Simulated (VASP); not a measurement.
VASP runs on LaIn$_{3}$ (space group Pm-3m) share one base input (PBEsol GGA, plane waves, VASP's PBE PAW potentials (set 64)) and change the settings named in each case.

**POSCAR**
```
LaIn3
1
    4.6519070000     0.0000000000     0.0000000000
    0.0000000000     4.6519070000     0.0000000000
    0.0000000000     0.0000000000     4.6519070000
In La
3 1
Direct
  0.0000000000   0.5000000000   0.5000000000
  0.5000000000   0.5000000000   0.0000000000
  0.5000000000   0.0000000000   0.5000000000
  0.0000000000   0.0000000000   0.0000000000
```

**KPOINTS**
```
Automatic mesh
0
Gamma
7 7 7
0 0 0
```

INCAR:
```
! general
SYSTEM  = LaIn3
PREC    = Accurate
ENCUT   = 300
LREAL   = .False.
LASPH   = .True.

! electronic loop
EDIFF   = 1E-6   ! SCF stop (eV)
NELM    = 100   ! most electronic steps
ALGO    = Normal   ! blocked Davidson
LMAXMIX = 6   ! l cut-off of mixed one-centre charges

! smearing
ISMEAR  = -1
SIGMA   = 0.05   ! width (eV)

! functional
GGA     = PS   ! PBEsol

! ions
ISIF    = 2   ! forces and stress, cell fixed

! output
LWAVE   = .False.
LCHARG  = .False.
```

POTCAR, in this order: In_d La (PBE.64 set). Program: vasp_std.

| change | E(σ→0) (eV/atom) | pressure (GPa) | −TS (eV) |
|---|---|---|---|
| base run | -4.0912 | 1.93 | -0.0195 |
| GGA removed, POTCAR In_d La (LDA.64 set) | -4.3478 | ? | -0.0178 |
| GGA_COMPAT = .FALSE., LNONCOLLINEAR = .TRUE., LSORBIT = .TRUE., MAGMOM = 0.0 0.0 0.0 0.0 0.0 0.0 0.0 0.0 0.0 0.0 0.0 0.0, program vasp_ncl | -4.1934 | 1.84 | -0.0198 |
| KPOINTS 6×6×6 Γ-centred mesh | -4.0998 | ? | -0.0146 |

**Question.** Fill in the missing entries.

**Answer.** 
- KPOINTS 6×6×6 Γ-centred mesh, pressure (GPa): 1.78
- GGA removed, POTCAR In_d La (LDA.64 set), pressure (GPa): -0.06

Energies of different potentials or functionals have different zeros.  Unless said otherwise, spin-orbit coupling is left out, though it shifts the bands of the heavy elements here. At 300 eV the pressure can carry a Pulay error. The k-mesh is not converged either: between 6×6×6 and 7×7×7, −TS moves by more than the functional or spin-orbit coupling shifts it, and the pressure by more than spin-orbit coupling does.

Left out are runs that ran out of time, are held back, or changed the cell or the kind of run, fixed moments of cells without a moment, rows past the twelfth, gaps on odd meshes, pressures of charged cells and columns that move by less than the noise.

The structure was generated: LaIn3 was put into an ordered model structure, which need not be its known phase. The cell was not relaxed at this level.
